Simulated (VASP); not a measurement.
Computed with PBE GGA, VASP's PBE PAW potentials (set 64) (plane waves; VASP).

VASP input:

INCAR:
```
# general
SYSTEM =CuAu
PREC   =Accurate
ENCUT  =480   # plane-wave cut-off (eV)
LREAL  =.FALSE.   # projection in real space or not
LASPH  =.TRUE.

# electronic loop
EDIFF  =1E-7
NELM   =100   # most electronic steps
ALGO   =Normal   # blocked Davidson
LMAXMIX=6

# smearing
ISMEAR =1
SIGMA  =0.1   # width (eV)

# functional
GGA    =PE

# ions
ISIF   =2   # forces and stress, cell fixed

# output
LWAVE  =.FALSE.
LCHARG =.FALSE.
```

### POSCAR
```
CuAu
1
    2.8379164734     0.0000000000    -0.0000000000
    0.0000000000     2.8379164734    -0.0000000000
   -0.0000000000    -0.0000000000     3.7207261260
Cu Au
1 1
Direct
  0.0000000000  -0.0000000000  -0.0067191186
  0.5000000000   0.5000000000   0.5000000000
```

KPOINTS:
```
kpoints
0
Gamma
  12 12 10
```

POTCAR, in this order: Cu Au (PBE.64 set). Program: vasp_std.

The run wrote:

**OSZICAR**
```
       N       E                     dE             d eps       ncg     rms          rms(c)
DAV:   1     0.126861507049E+03    0.12686E+03   -0.10967E+04  5247   0.197E+03
DAV:   2    -0.365793121471E+01   -0.13052E+03   -0.12459E+03  5194   0.322E+02
DAV:   3    -0.797868283858E+01   -0.43208E+01   -0.42615E+01  6315   0.694E+01
DAV:   4    -0.802431205584E+01   -0.45629E-01   -0.45621E-01  5723   0.614E+00
DAV:   5    -0.802573525824E+01   -0.14232E-02   -0.14232E-02  7642   0.118E+00    0.110E+01
DAV:   6    -0.753147613239E+01    0.49426E+00   -0.86090E+00  5185   0.852E+01    0.546E+00
DAV:   7    -0.711878825486E+01    0.41269E+00   -0.31191E+00  6236   0.905E+01    0.549E+00
DAV:   8    -0.706910379807E+01    0.49684E-01   -0.23445E-01  7112   0.124E+01    0.278E+00
DAV:   9    -0.706136986265E+01    0.77339E-02   -0.32580E-02  7682   0.497E+00    0.217E-01
DAV:  10    -0.706069496669E+01    0.67490E-03   -0.55353E-03  7598   0.147E+00    0.972E-02
DAV:  11    -0.706069818972E+01   -0.32230E-05   -0.18723E-04  7645   0.396E-01    0.376E-02
DAV:  12    -0.706068954102E+01    0.86487E-05   -0.27627E-05  7025   0.175E-01    0.347E-03
DAV:  13    -0.706068945361E+01    0.87403E-07   -0.85035E-07  5965   0.111E-02
   1 F= -.70606895E+01 E0= -.70607526E+01  d E =0.189350E-03
```

File OUTCAR:
```
------------------------ aborting loop because EDIFF is reached ----------------------------------------
  FORCE on cell =-STRESS in cart. coord.  units (eV):
  Direction    XX          YY          ZZ          XY          YZ          ZX
  --------------------------------------------------------------------------------------
  Total        0.1727514      0.1727514     -0.2259797      0.0000000      0.0000000      0.0000000
  in kB        9.2364510      9.2364510    -12.0823966      0.0000000      0.0000000      0.0000000
  external PRESSURE =       2.1301684 kB  Pullay stress =       0.0000000 kB
  volume of cell :       29.97
      direct lattice vectors                 reciprocal lattice vectors
     2.837916473  0.000000000  0.000000000     0.352371188  0.000000000  0.000000000
     0.000000000  2.837916473  0.000000000     0.000000000  0.352371188  0.000000000
     0.000000000  0.000000000  3.720726126     0.000000000  0.000000000  0.268764743
 POSITION                                       TOTAL-FORCE (eV/Angst)
 -----------------------------------------------------------------------------------
      0.00000      0.00000      3.69573         0.000000      0.000000      0.150981
      1.41896      1.41896      1.86036         0.000000     -0.000000     -0.150981
 -----------------------------------------------------------------------------------
    total drift:                               -0.000000      0.000000      0.000662
  FREE ENERGIE OF THE ION-ELECTRON SYSTEM (eV)
  ---------------------------------------------------
  free  energy   TOTEN  =        -7.0606894536 eV

  energy  without entropy=       -7.0608788038  energy(sigma->0) =       -7.06075257
```
(Selected blocks of OUTCAR.)

OUTCAR:
```
 val. band max:        8.2938829146   @ k =   0.5000   0.1667   0.1000

 cond. band min:       8.3144510961   @ k =   0.3333   0.2500   0.5000


 Fermi energy:         8.2949561328

 k-point     1 :       0.0000    0.0000    0.0000
  band No.  band energies     occupation
      1      -1.1898      2.00000
      2       1.9443      2.00000
      3       2.0877      2.00000
      4       4.3629      2.00000
      5       4.3629      2.00000
      6       5.3761      2.00000
      7       5.5688      2.00000
      8       6.2115      2.00000
      9       6.6420      2.00000
     10       6.8469      2.00000
     11       6.8469      2.00000
     12      10.4514      0.00000
     13      16.0711      0.00000
     14      18.2193      0.00000
     15      18.2193      0.00000

 k-point     2 :       0.0833    0.0000    0.0000
  band No.  band energies     occupation
      1      -1.0319      2.00000
      2       2.0213      2.00000
      3       2.1774      2.00000
      4       4.2687      2.00000
      5       4.3986      2.00000
      6       5.3090      2.00000
      7       5.5936      2.00000
      8       6.2048      2.00000
      9       6.5783      2.00000
     10       6.6229      2.00000
     11       6.8154      2.00000
     12      10.8900      0.00000
     13      15.8654      0.00000
     14      17.3953      0.00000
     15      18.4863      0.00000

 k-point     3 :       0.1667    0.0000    0.0000
  band No.  band energies     occupation
      1      -0.5781      2.00000
      2       2.1836      2.00000
      3       2.4926      2.00000
      4       4.0048      2.00000
      5       4.5016      2.00000
      6       5.1211      2.00000
      7       5.6423      2.00000
      8       6.1775      2.00000
      9       6.2275      2.00000
     10       6.4240      2.00000
     11       6.7238      2.00000
     12      11.9507      0.00000
     13      14.5774      0.00000
     14      16.6848      0.00000
     15      19.2443      0.00000
...
```

Unless said otherwise, spin-orbit coupling is left out, though it shifts the bands of the heavy elements here.

The compound is CuAu in the L1_0 structure. This cell was strained or had an atom moved on purpose.
